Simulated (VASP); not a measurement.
# InGaBi2 (CuAu-ordered zincblende type (invented)) (P-4m2) in VASP: notebook

InGaBi2 (CuAu-ordered zincblende type (invented)) is run at these levels: PBE; tasks: single point.

All numbers are computed with VASP 6.6.1; they aren't measurements. Logs are shortened: lines on timing, memory, paths and dates and some standing lists are left out, and cuts for length are marked.

**1. The cell of the first run**

Symmetry: P-4m2, No. 115, tetragonal system. Conventional cell: a = 4.621 Å, b = 4.621 Å, c = 6.536 Å, α = 90.00°, β = 90.00°, γ = 90.00°. Within 3.7 Å of Ga (site symmetry -4m2) lie 4 Bi at 2.83 Å. In (site symmetry -4m2) has 4 Bi at 2.83 Å within 3.7 Å. Within 3.7 Å of Bi (site symmetry 2mm) lie 2 Ga at 2.83 Å and 2 In at 2.83 Å.

**2. Single point, PBE**

INCAR

```
SYSTEM = InGaBi2
PREC = Accurate
ENCUT = 520
EDIFF = 1E-6
ISMEAR = 0
SIGMA = 0.1
LREAL = .FALSE.
LASPH = .TRUE.
NELM = 60
ALGO = Normal
ISIF = 2
LWAVE = .FALSE.
LCHARG = .TRUE.
GGA = PE
LELF = .TRUE.
LVHAR = .TRUE.
NBANDS = 36
```

KPOINTS

```
regular mesh
0
G
  4 4 4
  0 0 0
```

POSCAR

```
InGaBi2
1.0
    4.6213700000      0.0000000000      0.0000000000
    0.0000000000      4.6213700000      0.0000000000
    0.0000000000      0.0000000000      6.5356100000
Ga In Bi
1 1 2
Direct
    0.0000000000      0.0000000000      0.0000000000
    0.5000000000      0.5000000000      0.5000000000
    0.0000000000      0.5000000000      0.2500000000
    0.5000000000      0.0000000000      0.7500000000
```

Potentials or basis: VASP PAW PBE potentials, release 64 (Ga_d, In_d, Bi_d).

The run is started by

```console
cat potpaw_PBE.64/Ga_d/POTCAR potpaw_PBE.64/In_d/POTCAR potpaw_PBE.64/Bi_d/POTCAR > POTCAR
mpirun -np 1 vasp_std > vasp.out
```

OUTCAR:

```text
SYSTEM = InGaBi2
   PREC = Accurate
   ENCUT = 520
   EDIFF = 1E-6
   ISMEAR = 0
   LREAL = .FALSE.
   LASPH = .TRUE.
   NELM = 60
   ISIF = 2
   GGA = PE

 ion  position               nearest neighbor table
   1  0.000  0.000  0.000-   3 2.83   4 2.83   3 2.83   4 2.83
   2  0.500  0.500  0.500-   3 2.83   4 2.83   4 2.83   3 2.83
   3  0.000  0.500  0.250-   1 2.83   2 2.83   1 2.83   2 2.83
   4  0.500  0.000  0.750-   1 2.83   2 2.83   2 2.83   1 2.83

  LATTYP: Found a simple tetragonal cell.
 ALAT       =     4.6213700000
 C/A-ratio  =     1.4142148324

  Lattice vectors:

 A1 = (   4.6213700000,   0.0000000000,   0.0000000000)
 A2 = (   0.0000000000,   4.6213700000,   0.0000000000)
 A3 = (   0.0000000000,   0.0000000000,   6.5356100000)

Analysis of symmetry for initial positions (statically):
=====================================================================
 Subroutine PRICEL returns:
 Original cell was already a primitive cell.

 Routine SETGRP: Setting up the symmetry group for a
 simple tetragonal supercell.

 Subroutine GETGRP returns: Found  8 space group operations
 (whereof  8 operations were pure point group operations)
 out of a pool of 16 trial point group operations.

The static configuration has the point symmetry D_2d.

Analysis of symmetry for dynamics (positions and initial velocities):
=====================================================================
 Subroutine PRICEL returns:
 Original cell was already a primitive cell.

 Routine SETGRP: Setting up the symmetry group for a
 simple tetragonal supercell.

 Subroutine GETGRP returns: Found  8 space group operations
 (whereof  8 operations were pure point group operations)
 out of a pool of 16 trial point group operations.

The dynamic configuration has the point symmetry D_2d.

 Subroutine INISYM returns: Found  8 space group operations
 (whereof  8 operations are pure point group operations),
 and found     1 'primitive' translations

----------------------------------------------------------------------------------------

                                     Primitive cell

  volume of cell :     139.5814

  direct lattice vectors                    reciprocal lattice vectors
     4.621370000  0.000000000  0.000000000     0.216386050  0.000000000  0.000000000
     0.000000000  4.621370000  0.000000000     0.000000000  0.216386050  0.000000000
[... 81 lines left out ...]
   NELM   =     60;   NELMIN=  2; NELMDL= -5     # of ELM steps
   EDIFF  = 0.1E-05   stopping-criterion for ELM
   LREAL  =      F    real-space projection
   EDIFFG = 0.1E-04   stopping-criterion for IOM
   NSW    =      0    number of steps for IOM
   IBRION =     -1    ionic relax: 0-MD 1-quasi-New 2-CG
   NFREE  =      0    steps in history (QN), initial steepest desc. (CG)
   ISIF   =      2    stress and relaxation
   ISYM   =      2    0-nonsym 1-usesym 2-fastsym
   POTIM  = 0.5000    time-step for ionic-motion
   TEBEG  =    0.0;   TEEND  =   0.0 temperature during run
   PSTRESS=    0.0 pullay stress
   NELECT =      56.0000    total number of electrons
   NUPDOWN=      -1.0000    fix difference up-down
   EMIN   =  10.00;   EMAX   =-10.00  energy-range for DOS
   EFERMI =   0.00;   METHOD = LEGACY
   ISMEAR =     0;   SIGMA  =   0.10  broadening in eV -4-tet -1-fermi 0-gaus
   EFERMI_NEDOS =   21; number of points for ismear=-14 and -15
   IALGO  =     38    algorithm
   IMIX   =      4    mixing-type and parameters
     AMIX     =   0.40;   BMIX     =  1.00
     AMIX_MAG =   1.60;   BMIX_MAG =  1.00
  volume/ion in A,a.u.               =      34.90       235.49
  Fermi-wavevector in a.u.,A,eV,Ry     =   1.207429  2.281710 19.835730  1.457885
  Thomas-Fermi vector in A             =   2.343067
   LORBIT       =      0    0 simple, 1 ext, 2 COOP (PROOUT), +10 PAW based schemes
   GGA     = PE    functional components
   LHFCALC =     F    Hartree Fock is set to
   AEXX    =    0.0000 exact exchange contribution
   IVDW    =     0    specifies the selected vdW correction
   LEPSILON=     F    determine dielectric tensor
   LRPA    =     F    only Hartree local field effects (RPA)
 non-spin polarized calculation
 Gauss-broadening in eV      SIGMA  =   0.10
  energy-cutoff  :      520.00
  volume of cell :      139.58
 maximum number of plane-waves:      3784
 NGX is ok and might be reduce to    36
   NGX = 17   NGY = 17   NGZ = 25

 number of electron      55.9999969 magnetization

 Free energy of the ion-electron system (eV)
  ---------------------------------------------------
  ext. energy  EPLUGINS =         0.00000000
  ---------------------------------------------------
  free energy    TOTEN  =       -12.92051197 eV

  energy without entropy =      -12.91921417  energy(sigma->0) =      -12.91986307

 E-fermi :   4.5890     XC(G=0):  -8.7516

 val. band max:        4.4567587594   @ k =   0.2500   0.0000   0.0000
 cond. band min:       4.7225025442   @ k =   0.0000   0.0000   0.0000
 fundamental gap:      0.2657437848
 Fermi energy:         4.5889506078

 k-point     1 :       0.0000    0.0000    0.0000
  band No.  band energies     occupation
      1     -17.8899      2.00000
      2     -17.8899      2.00000
      3     -17.8776      2.00000
      4     -17.8712      2.00000
      5     -17.8613      2.00000
      6     -17.8613      2.00000
[... 691 lines left out ...]
     35       9.1841      0.00000
     36       9.6251      0.00000

------------------------ aborting loop because EDIFF is reached ----------------------------------------

  FORCE on cell =-STRESS in cart. coord.  units (eV):
  Direction    XX          YY          ZZ          XY          YZ          ZX
  --------------------------------------------------------------------------------------
  -------------------------------------------------------------------------------------
  Total        2.4845217      2.4845217      1.6510046      0.0000000      0.0000000      0.0000000
  in kB       28.5184401     28.5184401     18.9509613      0.0000000      0.0000000      0.0000000
  external PRESSURE =      25.3292805 kB  Pullay stress =       0.0000000 kB

 VOLUME and BASIS-vectors are now :
 -----------------------------------------------------------------------------
  energy-cutoff  :      520.00
  volume of cell :      139.58
      direct lattice vectors                 reciprocal lattice vectors
     4.621370000  0.000000000  0.000000000     0.216386050  0.000000000  0.000000000
     0.000000000  4.621370000  0.000000000     0.000000000  0.216386050  0.000000000
     0.000000000  0.000000000  6.535610000     0.000000000  0.000000000  0.153007906

 POSITION                                       TOTAL-FORCE (eV/Angst)
 -----------------------------------------------------------------------------------
      0.00000      0.00000      0.00000        -0.000000     -0.000000      0.000000
      2.31068      2.31068      3.26781         0.000000      0.000000      0.000000
      0.00000      2.31068      1.63390        -0.000000      0.000000     -0.900029
      2.31068      0.00000      4.90171         0.000000      0.000000      0.900029
 -----------------------------------------------------------------------------------
    total drift:                                0.000000      0.000000      0.000000

  FREE ENERGIE OF THE ION-ELECTRON SYSTEM (eV)
  ---------------------------------------------------
  free  energy   TOTEN  =       -12.9205119653 eV

  energy  without entropy=      -12.9192141739  energy(sigma->0) =      -12.91986307
```

OSZICAR:

```text
N       E                     dE             d eps       ncg     rms          rms(c)
DAV:   1     0.571333945427E+03    0.57133E+03   -0.28689E+04  1344   0.205E+03
DAV:   2     0.591649258261E+02   -0.51217E+03   -0.50389E+03  1304   0.524E+02
DAV:   3    -0.961138718646E+01   -0.68776E+02   -0.67509E+02  1472   0.199E+02
DAV:   4    -0.128663794801E+02   -0.32550E+01   -0.32480E+01  1516   0.461E+01
DAV:   5    -0.130199184036E+02   -0.15354E+00   -0.15352E+00  1996   0.913E+00    0.395E+00
DAV:   6    -0.129350704144E+02    0.84848E-01   -0.15619E-01  1752   0.457E+00    0.220E+00
DAV:   7    -0.129167318723E+02    0.18339E-01   -0.10506E-01  1780   0.275E+00    0.414E-01
DAV:   8    -0.129188057690E+02   -0.20739E-02   -0.13914E-02  1720   0.125E+00    0.229E-01
DAV:   9    -0.129202761202E+02   -0.14704E-02   -0.20902E-03  1640   0.306E-01    0.314E-02
DAV:  10    -0.129204341810E+02   -0.15806E-03   -0.20164E-04  1600   0.126E-01    0.178E-02
DAV:  11    -0.129205022545E+02   -0.68074E-04   -0.75652E-05  1456   0.360E-02    0.639E-03
DAV:  12    -0.129205114182E+02   -0.91636E-05   -0.14800E-05  1200   0.174E-02    0.210E-03
DAV:  13    -0.129205119653E+02   -0.54710E-06   -0.11421E-06  1108   0.632E-03
   1 F= -.12920512E+02 E0= -.12919863E+02  d E =-.129779E-02
```

stdout:

```text
POSCAR found type information on POSCAR GaInBi
 POSCAR found :  3 types and       4 ions
 scaLAPACK will be used
 LDA part: xc-table for (Slater+PW92), standard interpolation
 POSCAR, INCAR and KPOINTS ok, starting setup
 FFT: planning ... GRIDC
 FFT: planning ... GRID_SOFT
 FFT: planning ... GRID
 WAVECAR not read
 entering main loop
```

Run time: 30 s. Hardware: 1 thread of Intel Xeon 6975P-C (Granite Rapids), shared host; peak memory 0.28 GiB.

What came out:

```yaml
Free_energy: -12.9205 eV
Pressure: 2.5 GPa
Largest_force: 0.900 eV/Å
Band_gap_on_the_k_mesh: zero (band 28 reaches 4.73 eV, above the bottom of band 29 at 4.15 eV)
```

Forces in eV/Å, atoms in the order of the input:
```
Ga   0.000  0.000  0.000
In   0.000  0.000  0.000
Bi   0.000  0.000 -0.900
Bi   0.000  0.000  0.900
```

Stress tensor (GPa, compression positive):
```
2.85 0.00 0.00
0.00 2.85 0.00
0.00 0.00 1.90
```

Levels at points of the mesh, in eV from the Fermi level:
```tsv
k point	band 24	band 25	band 26	band 27	band 28	band 29	band 30	band 31	band 32	band 33
(0.00, 0.00, 0.00)	-2.16	-2.16	-1.75	0.13	0.14	0.14	1.18	1.21	2.88	2.88
(0.50, 0.00, 0.00)	-5.19	-2.74	-2.61	-0.97	-0.94	1.38	1.83	4.15	4.27	4.40
(0.50, 0.50, 0.00)	-5.97	-2.19	-2.17	-2.17	-2.14	0.92	1.18	1.18	1.46	7.50
(0.00, 0.00, 0.50)	-4.11	-1.37	-1.37	-1.29	-1.29	1.22	1.55	2.17	2.19	5.04
(0.50, 0.00, 0.50)	-5.69	-0.93	-0.92	-0.89	-0.88	-0.44	0.16	3.70	3.78	3.86
(0.50, 0.50, 0.50)	-5.85	-2.83	-2.76	-2.60	-2.60	3.00	3.57	3.57	3.81	4.23
```

Caveat: spin-orbit coupling is left out, which moves the levels of the heavy elements.

**3. Single point, PBE**

This run uses another cell than the first one, of 36.82 Å³/atom, 1.055 times its volume.

INCAR

```
SYSTEM = InGaBi2
ALGO = Fast
EDIFF = 1E-6
ENCUT = 520
GGA = PE
ISIF = 2
ISMEAR = 0
LASPH = .True.
LCHARG = .True.
LELF = .True.
LREAL = .False.
LVHAR = .True.
LWAVE = .False.
NBANDS = 36
NELM = 60
PREC = Accurate
SIGMA = 0.1
```

KPOINTS

```
k-points
0
Gamma
  10 10 8
  0 0 0
```

POSCAR

```
InGaBi2
1.0
    4.6958656686      0.0000000000      0.0000000000
    0.0000000000      4.6958656686      0.0000000000
    0.0000000000      0.0000000000      6.6793877704
Ga In Bi
1 1 2
Direct
    0.0000000000      0.0000000000      0.0000000000
    0.5000000000      0.5000000000      0.5000000000
    0.0000000000      0.5000000000      0.2338185834
    0.5000000000      0.0000000000      0.7661814166
```

Potentials or basis: VASP PAW PBE potentials, release 64 (Ga_d, In_d, Bi_d).

The run is started by

```console
cat potpaw_PBE.64/Ga_d/POTCAR potpaw_PBE.64/In_d/POTCAR potpaw_PBE.64/Bi_d/POTCAR > POTCAR
mpirun -np 1 vasp_std > vasp.out
```

It took 3.9 min on 1 thread of Intel Xeon 6975P-C (Granite Rapids), shared host; peak memory 0.63 GiB.

Results (log left out):

| Quantity | Value |
| --- | --- |
| Free energy | -13.1791 eV |
| Pressure | 0.1 GPa |
| Band gap on the k mesh | zero (band 28 reaches 4.22 eV, above the bottom of band 29 at 3.69 eV) |

Forces in eV/Å, atoms in the order of the input:
```
Ga   0.000  0.000  0.000
In   0.000  0.000  0.000
Bi   0.000  0.000  0.002
Bi   0.000  0.000 -0.002
```

Levels at points of the mesh, in eV from the Fermi level:
```csv
k point,band 24,band 25,band 26,band 27,band 28,band 29,band 30,band 31,band 32,band 33
"(0.00, 0.00, 0.00)",-2.03,-2.03,-2.03,0.04,0.14,0.14,1.21,1.28,2.88,2.88
"(0.50, 0.00, 0.00)",-4.92,-2.61,-2.38,-1.09,-0.68,1.14,1.87,4.00,4.22,4.32
"(0.50, 0.50, 0.00)",-5.52,-2.10,-2.01,-2.01,-1.92,1.03,1.24,1.24,1.32,7.36
"(0.00, 0.00, 0.50)",-4.19,-1.46,-1.46,-0.99,-0.99,1.17,1.49,2.00,2.26,4.95
"(0.50, 0.00, 0.50)",-5.41,-1.06,-0.86,-0.85,-0.62,-0.38,-0.04,3.58,3.79,3.83
"(0.50, 0.50, 0.50)",-5.38,-2.65,-2.54,-2.40,-2.40,3.13,3.21,3.42,3.42,4.18
```

Caveat: spin-orbit coupling is left out, which moves the levels of the heavy elements.
